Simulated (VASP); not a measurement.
Energy against volume of Sn (diamond). All values below come from PBEsol GGA, VASP's PBE PAW potentials (set 64) (plane waves; VASP 6.6.1). Settings: 520 eV cut-off, 10×10×10 Γ-centred mesh, first-order Methfessel-Paxton smearing of 0.10 eV, potentials Sn_d.

| V (Å³/atom) | E (eV/atom) |
|---|---|
| 33.857 | -4.22670 |
| 34.904 | -4.23130 |
| 35.951 | -4.22790 |
| 36.998 | -4.21772 |

Question: Fit these four points and predict the energy of the run at 32.810 Å³/atom.

Answer: A cubic in V^(−2/3), the third-order Birch-Murnaghan form, passes through the four points with V0 = 34.95 Å³/atom and B0 = 40 GPa, and gives -4.2126 eV/atom there. The run gave -4.2124 eV/atom, +0.3 meV/atom from the fit; all five points give B0 = 41 GPa.

The compound is Sn in the diamond structure, grey tin, stable below 13 °C. It was relaxed first.
